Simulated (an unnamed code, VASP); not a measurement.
# Cross-check of WS2 (bilayer of 2H-WS2 monolayer) between VASP and the unnamed code

Wanted: the spread between two codes on one cell, functional and k mesh.

Program: the unnamed code. Level of theory: plane waves, with VASP 6.6.1 beside it; single point at PBE with D3(BJ) and band structure at PBE with D3(BJ). Results are calculated unless marked as measured.

### Step 1. Starting point

The cell holds 6 atoms: 2 W and 4 S. Its edges and angles: a = 3.153 Å, b = 3.153 Å, c = 26.401 Å, α = 90.0°, β = 90.0°, γ = 120.0°. As first built, before any earlier steps moved the atoms: upper sheet turned by 180 degrees, shifted by (0.67, 0.33). Vacuum lies along c.

### Step 2. VASP: single point, PBE with D3(BJ)

With cell and atoms fixed, the geometry can't cause a difference; cores, projectors, grids and the points listed under the comparison can.

Lines of VASP's logs that name or quote its potential files are left out.

The input, INCAR:

```
SYSTEM = WS2
PREC = Normal
ENCUT = 350
EDIFF = 1E-05
NELM = 120
ISMEAR = 0
SIGMA = 0.03
LREAL = .FALSE.
ALGO = Fast
GGA = PE
IVDW = 12
NBANDS = 24
LASPH = .TRUE.
LORBIT = 11
LWAVE = .FALSE.
LCHARG = .FALSE.
KPAR = 4
IDIPOL = 3
LDIPOL = .TRUE.
DIPOL = 0.5 0.5 0.5
```

The input, POSCAR:

```
WS2
1.0
    3.1525819104      0.0000000000      0.0000000000
   -1.5762909552      2.7302160219      0.0000000000
    0.0000000000      0.0000000000     26.4011883616
W S
2 4
Direct
    0.3333333300      0.6666666700      0.3816228600
    0.3333333300      0.6666666700      0.6183771400
    0.6666666700      0.3333333300      0.3219552000
    0.6666666700      0.3333333300      0.4412905200
    1.0000000000      0.0000000000      0.5587094800
    1.0000000000      0.0000000000      0.6780448000
```

The input, KPOINTS:

```
Automatic mesh
0
Gamma
12 12 1
0 0 0
```

PAW data sets: W and S (PBE family, release 64).

Launch:

```
mpirun -np 4 vasp_std
```

Numbers of over 12 decimals in the logs are rounded to 6 here.

Log:

```text
[banner, memory and clock lines left out]
running    4 mpi-ranks, on    1 nodes
 distrk:  each k-point on    1 cores,    4 groups
 distr:  one band on    1 cores,    1 groups

 POSCAR found type information on POSCAR W S
 POSCAR found :  2 types and       6 ions
 LDA part: xc-table for (Slater+PW92), standard interpolation
 POSCAR, INCAR and KPOINTS ok, starting setup
 FFT: planning ... GRIDC
 FFT: planning ... GRID_SOFT
 FFT: planning ... GRID
 WAVECAR not read
 entering main loop
       N       E                     dE             d eps       ncg     rms          rms(c)
DAV:   1     0.217394550276E+03    0.21739E+03   -0.11538E+04   912   0.879E+02
DAV:   2    -0.271795602760E+02   -0.24457E+03   -0.23825E+03  1376   0.223E+02
DAV:   3    -0.496300517760E+02   -0.22450E+02   -0.22314E+02  1176   0.755E+01
DAV:   4    -0.501993114493E+02   -0.56926E+00   -0.56762E+00  1344   0.137E+01
DAV:   5    -0.502136674160E+02   -0.14356E-01   -0.14348E-01  1152   0.210E+00    0.406E+01
RMM:   6    -0.476404908732E+02    0.25732E+01   -0.95220E+00  1026   0.129E+01    0.159E+01
RMM:   7    -0.473340101635E+02    0.30648E+00   -0.20401E+00  1009   0.763E+00    0.909E+00
RMM:   8    -0.473948249555E+02   -0.60815E-01   -0.10008E+00  1085   0.471E+00    0.274E+00
RMM:   9    -0.473688111114E+02    0.26014E-01   -0.17578E-01  1095   0.281E+00    0.125E+00
RMM:  10    -0.473631942560E+02    0.56169E-02   -0.61406E-02  1117   0.120E+00    0.145E+00
RMM:  11    -0.473634780195E+02   -0.28376E-03   -0.10954E-02  1160   0.599E-01    0.368E-01
RMM:  12    -0.473636912153E+02   -0.21320E-03   -0.37906E-03  1347   0.256E-01    0.249E-01
RMM:  13    -0.473636856255E+02    0.55898E-05   -0.54943E-04  1233   0.102E-01    0.221E-01
RMM:  14    -0.473637798926E+02   -0.94267E-04   -0.17963E-04  1188   0.589E-02    0.443E-02
RMM:  15    -0.473638139975E+02   -0.34105E-04   -0.38211E-05   896   0.284E-02    0.144E-02
RMM:  16    -0.473639534882E+02   -0.13949E-03   -0.29132E-05   840   0.222E-02    0.340E-02
RMM:  17    -0.473639727637E+02   -0.19275E-04   -0.13431E-05   741   0.191E-02    0.226E-02
RMM:  18    -0.473639862411E+02   -0.13477E-04   -0.34924E-06   660   0.112E-02    0.238E-02
RMM:  19    -0.473640036616E+02   -0.17420E-04   -0.25967E-06   581   0.732E-03    0.402E-03
RMM:  20    -0.473640070283E+02   -0.33668E-05   -0.24086E-06   606   0.735E-03
   1 F= -.49553441E+02 E0= -.49553441E+02  d E =-.180536E-19
```

From OUTCAR (step 2):

```text
ion  position               nearest neighbor table
   1  0.333  0.667  0.382-   3 2.41   4 2.41   3 2.41   4 2.41   3 2.41   4 2.41
   2  0.333  0.667  0.618-   5 2.41   6 2.41   5 2.41   6 2.41   5 2.41   6 2.41
   3  0.667  0.333  0.322-   1 2.41   1 2.41   1 2.41
   4  0.667  0.333  0.441-   1 2.41   1 2.41   1 2.41
   5  0.000  0.000  0.559-   2 2.41   2 2.41   2 2.41
   6  0.000  0.000  0.678-   2 2.41   2 2.41   2 2.41

  LATTYP: Found a hexagonal cell.
 ALAT       =     3.1525819104
 C/A-ratio  =     8.3744654737

 Subroutine GETGRP returns: Found 12 space group operations
 (whereof  6 operations were pure point group operations)

The static configuration has the point symmetry C_3v.
 The point group associated with its full space group is D_3d.

 Found     19 irreducible k-points:

   k-points           NKPTS =     19   k-points in BZ     NKDIM =     19   number of bands    NBANDS=     24

   dimension x,y,z NGX =    14 NGY =   14 NGZ =  126
   dimension x,y,z NGXF=    28 NGYF=   28 NGZF=  252

   ENCUT  =  350.0 eV  25.72 Ry    5.07 a.u.   4.81  4.81 40.27*2*pi/ulx,y,z

   NELECT =      36.0000    total number of electrons

 k-points in reciprocal lattice and weights: Automatic mesh
   0.00000000  0.00000000  0.00000000       0.007
   0.08333333 -0.00000000  0.00000000       0.042
   0.16666667 -0.00000000  0.00000000       0.042
   0.25000000 -0.00000000  0.00000000       0.042
   0.33333333 -0.00000000  0.00000000       0.042
   0.41666667 -0.00000000  0.00000000       0.042
   0.50000000 -0.00000000  0.00000000       0.021
   0.08333333  0.08333333  0.00000000       0.042
   0.16666667  0.08333333  0.00000000       0.083
[...]
0.33333333  0.25000000  0.00000000       0.083
   0.33333333  0.33333333  0.00000000       0.014

 dipolmoment           0.000000      0.000000      0.000008 electrons x Angstroem

 average (electrostatic) potential at core
       1 -46.0079       2 -46.0078       3 -91.7837       4 -91.7933       5 -91.7932
       6 -91.7835

 E-fermi :   0.1707

 k-point     1 :       0.0000    0.0000    0.0000
  band No.  band energies     occupation
    ...
     14      -1.8748      2.00000
     15      -1.8686      2.00000
     16      -1.8686      2.00000
     17      -0.6764      2.00000
     18      -0.0104      2.00000
     19       2.5940      0.00000
     20       2.6002      0.00000
     21       2.6749      0.00000
     22       2.7484      0.00000
     23       2.7633      0.00000
    ...

 k-point     2 :       0.0833   -0.0000    0.0000
  band No.  band energies     occupation
    ...
     14      -2.0506      2.00000
     15      -1.8377      2.00000
     16      -1.5417      2.00000
     17      -0.6974      2.00000
     18      -0.1386      2.00000
     19       2.4424      0.00000
     20       2.5229      0.00000
     21       2.5371      0.00000
     22       2.6095      0.00000
     23       2.6578      0.00000
    ...

 k-point     3 :       0.1667   -0.0000    0.0000
  band No.  band energies     occupation
    ...
     14      -2.4797      2.00000
     15      -1.9618      2.00000
     16      -1.5200      2.00000
     17      -0.8693      2.00000
     18      -0.5597      2.00000
     19       1.9020      0.00000
     20       2.2356      0.00000
     21       2.3856      0.00000
     22       2.4776      0.00000
     23       2.5086      0.00000
    ...

 Edisp (eV)   -2.18943

  Total      -0.11104    -0.11104    -0.46644     0.00000     0.00000    -0.00000
  in kB      -0.78287    -0.78287    -3.28864     0.00000     0.00000    -0.00000
  external pressure =       -1.62 kB  Pullay stress =        0.00 kB

  energy-cutoff  :      350.00
  volume of cell :      227.24
      direct lattice vectors                 reciprocal lattice vectors
     3.152581910  0.000000000  0.000000000     0.317200323  0.183135692  0.000000000
    -1.576290955  2.730216022  0.000000000     0.000000000  0.366271384  0.000000000
     0.000000000  0.000000000 26.401188362     0.000000000  0.000000000  0.037877083

 POSITION                                       TOTAL-FORCE (eV/Angst)
 -----------------------------------------------------------------------------------
     -0.00000      1.82014     10.07530         0.000000      0.000000      0.064733
     -0.00000      1.82014     16.32589        -0.000000      0.000000     -0.064733
      1.57629      0.91007      8.50000        -0.000000     -0.000000     -0.000724
      1.57629      0.91007     11.65059         0.000000     -0.000000     -0.022868
      0.00000      0.00000     14.75059        -0.000000      0.000000      0.022868
      0.00000      0.00000     17.90119         0.000000      0.000000      0.000724
 -----------------------------------------------------------------------------------
    total drift:                               -0.000023      0.000013      0.000454

  FREE ENERGIE OF THE ION-ELECTRON SYSTEM (eV)
  ---------------------------------------------------
  free  energy   TOTEN  =       -49.5534413117 eV

  energy  without entropy=      -49.5534413117  energy(sigma->0) =      -49.55344131

 vacuum level on the upper side and lower side of the slab         5.037         5.037

 total charge
# of ion       s       p       d       tot
------------------------------------------
    1        0.568   0.720   4.278   5.566
    2        0.568   0.720   4.278   5.566
    3        1.359   2.362   0.000   3.722
    4        1.361   2.363   0.000   3.724
    5        1.361   2.363   0.000   3.724
    6        1.359   2.362   0.000   3.722
--------------------------------------------------
tot          6.577  10.890   8.556  26.023

[... 3 further parts left out ...]
```

This run has no spin polarisation, although W can carry a moment. The data set W keeps the semicore shell frozen, which is cheaper and a little less accurate.

### Step 3. The unnamed code: single point, PBE with D3(BJ)

The unnamed code runs on its default PAW (the set named soft_2) files.

The same cell, functional, mesh and smearing now go to the unnamed code, which takes its cutoff from its data sets.

The input, input.yaml:

```yaml
crystal:
  lattice:
    - [3.1525819104, 0.0, 0.0]
    - [-1.5762909552, 2.7302160219, 0.0]
    - [0.0, 0.0, 26.4011883616]
  atoms:
    - { symbol: W, position: [0.33333333, 0.66666667, 0.38162286] }
    - { symbol: W, position: [0.33333333, 0.66666667, 0.61837714] }
    - { symbol: S, position: [0.66666667, 0.33333333, 0.3219552] }
    - { symbol: S, position: [0.66666667, 0.33333333, 0.44129052] }
    - { symbol: S, position: [1.0, 0.0, 0.55870948] }
    - { symbol: S, position: [1.0, 0.0, 0.6780448] }
hamiltonian:
  xc: pbe
  pseudopotentials: { kind: paw }
  dispersion: d3bj
kpoints:
  mp_grid: { grid: [12, 12, 1] }
scf:
  occupations: { method: gaussian, width: 0.03 }
  n_extra_bands: 5
efield:
  axis: 3
  dipole_correction: true
  ramp_width: 0.04
output:
  forces: true
  eigenvalues: true
```

Launch:

```
dft run input.yaml --threads 4 --pin off --max-ram 9216MiB --backend cpu --events-out ev --progress --plain --runs-dir out
```

Log:

```text
scf.n_extra_bands = 5 over 26 filled bands (N_el = 52.0): the run solves 31 bands
Engine: dft, aarch64-unknown-linux-gnu
Pseudopotentials: kind: paw
Pseudopotential: W, paw, valence charge 14, recommended cutoff 420 eV (normal), W.paw
Pseudopotential: S, paw, valence charge 6, recommended cutoff 420 eV (normal), S.paw
Functional definition: PBE
  parameter kappa = 0.804
  parameter beta = 0.066725
  exchange = pbe_x(kappa = kappa, mu = beta*pi^2/3)
  correlation = pbe_c(beta = beta)
Crystal: 6 atoms, lattice volume = 227.241 Å³
Basis set: ecut = 420 eV, 4409 PW (Γ), exchange–correlation on 48×48×360 points (8 copies of the dense FFT grid, shifted against one another)
Bands: 31, of which v1, the nominal top of the filled ones, is band 26 counted from 1 (25 counted from 0)
Symmetry: 6 space group operations
k-points: 19 of 144 (time reversal used)
Non-local potential: W, projectors of the file, l = 0: 3, l = 1: 2, l = 2: 2, l = 3: 1
Non-local potential: S, projectors of the file, l = 0: 2, l = 1: 2, l = 2: 2
PAW form: soft (Blöchl's): semilocal exchange-correlation on the pseudo side does not see the compensation charge
PAW one-centre angular grid: W, 590 points (default); XC on 64 Gauss nodes
PAW one-centre angular grid: S, 110 points (default); XC on 64 Gauss nodes
Initial density: superposition of atomic densities (neutral atoms: chi_scale 0, normalization atom), corrected by the library's trained network
Initial wavefunctions: pseudopotential atomic-orbital guess
Functional: x = pbe(κ = 0.804, μ = 0.219515), c = pbe(β = 0.066725)
SCF iter   1: F=—  HF=-24384.973590 eV  |F-HF|=—  |Δ(HF+E_count)|=         —  Δρ=3.85e-3  dr2=4.70e-2  ethr=1.77e-3  p=-0.000 e·Å  D=-1.60e-14 V/Å  ΔV_dip=0.00 eV  dr2_dipole=1.86e-8  V_vac-E_F(+/−)=4.79/4.79 eV  ⟨swp⟩=8.8  Hψ=3143  notcnv=0
efield: sawtooth ramp at fractional position 0.9800 (placed from the atoms, in the widest stretch of the axis that holds none; the zero of the levels goes with the place), width 0.0400; the density the first Hamiltonian is built on has a dipole p = -0.000 e·Å; the dipole correction subtracts the counter field D = -1.60e-14 V/Å, which shifts the + side's vacuum level by +0.00 eV against the − side's; the planar-averaged density in the ramp window peaks in size at 4.2e-5 e/Å³
preconditioner: auto → none  [insulator: Δε(μ)=1.501 eV  Ē_g=8.277 eV  σ=0.030 eV  W_gap=1.00  n_scr=16 (ndim 8)  ℏωp=14.8 eV  f_vac=0.518  D(μ)=0.00/eV (n_scr^D=0)  ε∞_Penn≈4.2]
SCF iter   2: F=—  HF=-24385.017116 eV  |F-HF|=—  |Δ(HF+E_count)|=   4.35e-2  Δρ=4.66e-3  dr2=3.80e-1  ethr=9.04e-5  p=-0.000 e·Å  D=-8.61e-5 V/Å  ΔV_dip=0.00 eV  dr2_dipole=7.21e-7  V_vac-E_F(+/−)=4.82/4.82 eV  ⟨swp⟩=4.5  Hψ=1580  notcnv=0  defer=17
SCF iter   3: F=—  HF=-24384.982935 eV  |F-HF|=—  |Δ(HF+E_count)|=   3.42e-2  Δρ=2.06e-3  dr2=5.82e-2  ethr=9.04e-5  p=0.000 e·Å  D=6.05e-5 V/Å  ΔV_dip=-0.00 eV  dr2_dipole=2.10e-7  V_vac-E_F(+/−)=4.52/4.52 eV  ⟨swp⟩=5.3  Hψ=1492  notcnv=0  defer=17
SCF iter   4: F=—  HF=-24384.978863 eV  |F-HF|=—  |Δ(HF+E_count)|=   4.07e-3  Δρ=1.41e-3  dr2=4.58e-3  ethr=9.04e-5  p=-0.000 e·Å  D=-1.13e-5 V/Å  ΔV_dip=0.00 eV  dr2_dipole=1.08e-8  V_vac-E_F(+/−)=4.69/4.69 eV  ⟨swp⟩=2.9  Hψ=937  notcnv=0  defer=17
SCF iter   5: F=—  HF=-24384.980849 eV  |F-HF|=—  |Δ(HF+E_count)|=   1.99e-3  Δρ=4.50e-4  dr2=1.85e-4  ethr=8.81e-6  p=0.000 e·Å  D=1.20e-5 V/Å  ΔV_dip=-0.00 eV  dr2_dipole=2.32e-8  V_vac-E_F(+/−)=4.62/4.62 eV  ⟨swp⟩=2.1  Hψ=817  notcnv=0  defer=17
SCF iter   6: F=—  HF=-24384.981132 eV  |F-HF|=—  |Δ(HF+E_count)|=   2.84e-4  Δρ=1.10e-4  dr2=1.47e-5  ethr=3.56e-7  p=-0.000 e·Å  D=-1.11e-4 V/Å  ΔV_dip=0.00 eV  dr2_dipole=9.25e-7  V_vac-E_F(+/−)=4.61/4.60 eV  ⟨swp⟩=2.3  Hψ=1013  notcnv=0  defer=17
SCF iter   7: F=—  HF=-24384.981074 eV  |F-HF|=—  |Δ(HF+E_count)|=   5.86e-5  Δρ=6.49e-5  dr2=9.44e-5  ethr=2.83e-8  p=0.001 e·Å  D=8.01e-4 V/Å  ΔV_dip=-0.02 eV  dr2_dipole=4.81e-5  V_vac-E_F(+/−)=4.59/4.61 eV  ⟨swp⟩=2.8  Hψ=1172  notcnv=0  defer=17
SCF iter   8: F=—  HF=-24384.981061 eV  |F-HF|=—  |Δ(HF+E_count)|=   1.24e-5  Δρ=8.27e-6  dr2=3.46e-7  ethr=2.83e-8  p=0.000 e·Å  D=1.17e-5 V/Å  ΔV_dip=-0.00 eV  dr2_dipole=1.04e-8  V_vac-E_F(+/−)=4.60/4.60 eV  ⟨swp⟩=2.3  Hψ=946  notcnv=0  defer=17
SCF iter   9: F=-24384.981062 eV  HF=-24384.981061 eV  |F-HF|=5.38e-8  |Δ(HF+E_count)|=   9.09e-8  Δρ=2.61e-6  dr2=1.64e-8  ethr=1.92e-10  p=0.000 e·Å  D=2.53e-6 V/Å  ΔV_dip=-0.00 eV  dr2_dipole=6.18e-10  V_vac-E_F(+/−)=4.60/4.60 eV  ⟨swp⟩=12.7  Hψ=3290  notcnv=0
SCF 1 converged in 9 iterations: F = -24384.981062 eV  dr2 = 1.64e-8
  greatest PAW one-centre occupation: 1.000 electrons in one spin orbital (limit 2), on the W atom at site 1 (counted from 0), in its partial waves of l = 0
SCF converged after 9 iterations
Free energy (F): -24384.981062 eV
Harris-Foulkes:  -24384.981061 eV  (|F-HF|=5.38e-8)
Internal energy: -24384.981062 eV  (E = F + TS)
E sigma→0 (E₀):  -24384.981062 eV
Fermi energy:    3.259869 eV
Dipole field:    D = -0.000029 V/Å  (p = -0.000036 e·Å, saw-weighted, corrected)
Work function:   Φ+ = 4.6017 eV   Φ− = 4.6009 eV
Levels:          The Fermi level and band energies are counted from a zero that moves with the ramp; work functions are not
--- Per-component energies (eV) ---
  E_band       = -836.042803
  E_kinetic    = 1334.023438
  E_local      = -42872.232785  (includes V_loc(G=0)·N_el)
  E_nonlocal   = 114.716795
  E_hartree    = 20844.232974
  E_xc         = -924.850982
  E_vxc        = -830.760977  (∫ρ·V_xc dr)
  E_paw        = -19526.326110  (= ΣΔE_a)
  E_vpaw       = -270.252997  (= ΣTr[D̂ρ^β])
  E_aug_tail   = -0.000125  (compensation charges beyond the density's cutoff)
  E_efield     = 0.000000  (sawtooth field / dipole correction)
  E_vefield    = 0.000000  (∫n·V_field dr)
  E_ewald      = 16647.645464
  E_disp       = -2.189729  (pairwise vdW)
  E_smearing   = -0.000000  (= −TS)
  E_closure    = 0.000000  (closes the sum)
  Σ components = -24384.981062   (vs F -24384.981062, Δ=0.00e0)
--- Forces (eV/Å), atoms counted from 1 ---
  atom   1  W      0.00000000     0.00000000     0.06585593
  atom   2  W     -0.00000000    -0.00000000    -0.06582890
  atom   3  S      0.00000000    -0.00000000    -0.05861993
  atom   4  S      0.00000000    -0.00000000     0.03212372
  atom   5  S     -0.00000000     0.00000000    -0.03208283
  atom   6  S      0.00000000     0.00000000     0.05858379
  max |Σ_I F_I| component: 3.18e-5 eV/Å
--- Band table (eV; the first three rows and the last of 19) ---
  k-point 0: bands = [... 22 lower, 0.6119, 0.6119, 1.8288, 2.5023, 5.0804, 5.0804, 5.1569, 5.1569, ... 1 higher]
  k-point 1: bands = [... 22 lower, 0.6462, 0.9458, 1.8080, 2.3732, 4.9320, 5.0063, 5.0246, 5.0967, ... 1 higher]
  k-point 2: bands = [... 22 lower, 0.5286, 0.9730, 1.6352, 1.9482, 4.3923, 4.7298, 4.8798, 4.9712, ... 1 higher]
  k-point 18: bands = [... 22 lower, -0.2972, -0.2971, 2.1784, 2.1786, 4.1162, 4.1178, 5.4013, 5.4014, ... 1 higher]
```

Run time: 4.1 s. Hardware: 4 threads of Arm Neoverse V1, shared host; peak memory 0.53 GiB.

The column dr2 measures how far the density is from self-consistency, as an energy; F and HF (Harris–Foulkes) agree once it is small.

### Step 4. Side by side

Known differences besides the PAW data sets themselves: the data sets hold 52 valence electrons in the unnamed code (default PAW (the set named soft_2) files) and 36 in VASP; the cutoff is 420 eV in the unnamed code and 350 eV in VASP (PREC = Normal). Total energies have different zeros and are not compared.

The two programs side by side:

```tsv
quantity	unnamed code	VASP	difference
gap on the k mesh (eV)	1.516	1.535	-0.018
```

Forces (eV/Å; atoms numbered as in POSCAR):

```tsv
atom	unnamed code x, y, z	VASP x, y, z
W1	0.000, 0.000, 0.066	0.000, 0.000, 0.065
W2	0.000, 0.000, -0.066	0.000, 0.000, -0.065
S3	0.000, 0.000, -0.059	0.000, 0.000, -0.001
S4	0.000, 0.000, 0.032	0.000, 0.000, -0.023
S5	0.000, 0.000, -0.032	0.000, 0.000, 0.023
S6	0.000, 0.000, 0.059	0.000, 0.000, 0.001
```

The forces differ by 27 meV/Å r.m.s., which is 116.3 % of the r.m.s. force of 0.02 eV/Å (both taken over all components).

### Step 5. Looking for the cause

The difference is large enough to ask for its cause, so further runs change the set-up of one program at a time, as the table lists.

```tsv
run	r.m.s. force difference (meV/Å)
as above	27
The unnamed code's larger PAW set (cutoff 880 eV)	31
norm-conserving potentials (cutoff 1007 eV)	30
```

Wall times of the further runs, in the table's order: the unnamed code 26 s and the unnamed code 19 s, on 4 threads of Arm Neoverse V1, shared host.

(Part 1 of 2 ends here.)

[Lines on the potential files, build, host, timing and source positions are cut from VASP's logs without a mark.]

[Logs are printed without paths, hosts, clocks, repeated set-up lines and the standing remarks that a program may print on its own settings, such as how far it seeks lower states.]

[Hosts, paths, dates, database ids (printed as entryN), source tags and the programs' standing remarks are cut or masked in the printed files.]
